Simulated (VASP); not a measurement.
Method: r2SCAN meta-GGA, VASP's PBE PAW potentials (set 64) (plane waves; VASP 6.6.1).

VASP ran on this input.

**INCAR**
```
SYSTEM  =  Ba atom
PREC  =  Normal; ENCUT  =  520; LREAL  =  F
LASPH  =  T; ISYM  =  0
EDIFF  =  1E-6; NELM  =  200; ALGO  =  All
LMAXMIX  =  4; LMIXTAU  =  T
ISMEAR  =  0; SIGMA  =  0.01
METAGGA  =  R2SCAN
ISPIN  =  2; MAGMOM  =  0; NUPDOWN  =  0
LWAVE  =  F; LCHARG  =  F; LORBIT  =  10
```

KPOINTS:
```
kpoints
0
gamma
  1 1 1
0 0 0
```

POSCAR:
```
Ba atom
1
   12.0000000000     0.0000000000     0.0000000000
    0.0000000000    12.5000000000     0.0000000000
    0.0000000000     0.0000000000    13.0000000000
Ba
1
Direct
  0.0000000000   0.0000000000   0.0000000000
```

POTCAR, in this order: Ba_sv (PBE.64 set). Program: vasp_gam. Read from the step before: WAVECAR.

The run wrote:

**OSZICAR**
```
       N       E                     dE             d eps       ncg     rms           ort
SDA:   1    -0.243718238539E+02   -0.24372E+02    0.00000E+00     9   0.850E-01   0.000E+00
CGA:   2    -0.243971881788E+02   -0.25364E-01   -0.25330E-01     9   0.508E-01   0.389E-03
CGA:   3    -0.244083108216E+02   -0.11123E-01   -0.11123E-01     9   0.144E-01   0.381E-05
CGA:   4    -0.244107821091E+02   -0.24713E-02   -0.24717E-02     9   0.503E-02   0.483E-06
CGA:   5    -0.244129124756E+02   -0.21304E-02   -0.21144E-02     9   0.604E-02   0.717E-04
CGA:   6    -0.244144774001E+02   -0.15649E-02   -0.15642E-02     9   0.208E-02   0.395E-04
CGA:   7    -0.244150142607E+02   -0.53686E-03   -0.53631E-03     9   0.849E-03   0.268E-04
CGA:   8    -0.244152505964E+02   -0.23634E-03   -0.23572E-03     9   0.242E-03   0.161E-04
CGA:   9    -0.244153231983E+02   -0.72602E-04   -0.72353E-04     9   0.108E-03   0.479E-05
CGA:  10    -0.244153594316E+02   -0.36233E-04   -0.36137E-04     9   0.409E-04   0.116E-05
CGA:  11    -0.244153753835E+02   -0.15952E-04   -0.16201E-04     9   0.208E-04  -0.179E-05
CGA:  12    -0.244153830865E+02   -0.77029E-05   -0.81709E-05     9   0.940E-05  -0.323E-05
CGA:  13    -0.244153858963E+02   -0.28098E-05   -0.29705E-05     9   0.370E-05  -0.171E-05
CGA:  14    -0.244153870198E+02   -0.11235E-05   -0.11789E-05     9   0.151E-05  -0.471E-06
CGA:  15    -0.244153875714E+02   -0.55160E-06   -0.55452E-06     9   0.744E-06  -0.234E-07
   1 F= -.24415388E+02 E0= -.24415388E+02  d E =-.240740E-27  mag=     0.0000
```

File OUTCAR:
```
------------------------ aborting loop because EDIFF is reached ----------------------------------------
  FORCE on cell =-STRESS in cart. coord.  units (eV):
  Direction    XX          YY          ZZ          XY          YZ          ZX
  --------------------------------------------------------------------------------------
  Total       -0.0742493     -0.0481000     -0.0300971     -0.0000054      0.0000130     -0.0000237
  in kB       -0.0610054     -0.0395203     -0.0247287     -0.0000045      0.0000107     -0.0000194
  external PRESSURE =      -0.0417515 kB  Pullay stress =       0.0000000 kB
  volume of cell :     1950.00
      direct lattice vectors                 reciprocal lattice vectors
    12.000000000  0.000000000  0.000000000     0.083333333  0.000000000  0.000000000
     0.000000000 12.500000000  0.000000000     0.000000000  0.080000000  0.000000000
     0.000000000  0.000000000 13.000000000     0.000000000  0.000000000  0.076923077
 POSITION                                       TOTAL-FORCE (eV/Angst)
 -----------------------------------------------------------------------------------
      0.00000      0.00000      0.00000         0.000000      0.000000     -0.000000
 -----------------------------------------------------------------------------------
    total drift:                                0.000000      0.000000     -0.000000
  FREE ENERGIE OF THE ION-ELECTRON SYSTEM (eV)
  ---------------------------------------------------
  free  energy   TOTEN  =       -24.4153875714 eV

  energy  without entropy=      -24.4153875714  energy(sigma->0) =      -24.41538757

 total charge

# of ion       s       p       d       tot
------------------------------------------
    1        2.153   5.573   0.000   7.726

 magnetization (x)

# of ion       s       p       d       tot
------------------------------------------
    1        0.000  -0.000  -0.000   0.000
```
(Selected blocks of OUTCAR.)

OUTCAR:
```
 val. band max:       -3.0584011993   @ k =   0.0000   0.0000   0.0000

 cond. band min:      -1.6793368820   @ k =   0.0000   0.0000   0.0000


 Fermi energy:        -2.9820897234

 spin component 1

 k-point     1 :       0.0000    0.0000    0.0000
  band No.  band energies     occupation
      1     -34.6294      1.00000
      2     -19.2802      1.00000
      3     -19.2798      1.00000
      4     -19.2792      1.00000
      5      -3.0584      1.00000
      6      -1.6793      0.00000
      7      -1.6760      0.00000
      8      -1.6713      0.00000
      9      -1.6698      0.00000

 Fermi energy:        -2.9820897234

 spin component 2

 k-point     1 :       0.0000    0.0000    0.0000
  band No.  band energies     occupation
      1     -34.6294      1.00000
      2     -19.2802      1.00000
      3     -19.2798      1.00000
      4     -19.2792      1.00000
      5      -3.0584      1.00000
      6      -1.6791      0.00000
      7      -1.6770      0.00000
      8      -1.6709      0.00000
      9      -1.6701      0.00000
```

The filled levels are 5s, 5p and 6s, the closed-shell singlet that is barium's ground state. Unless said otherwise, spin-orbit coupling is left out, though it shifts the bands of the heavy elements here.

The cell is a free atom in a box.
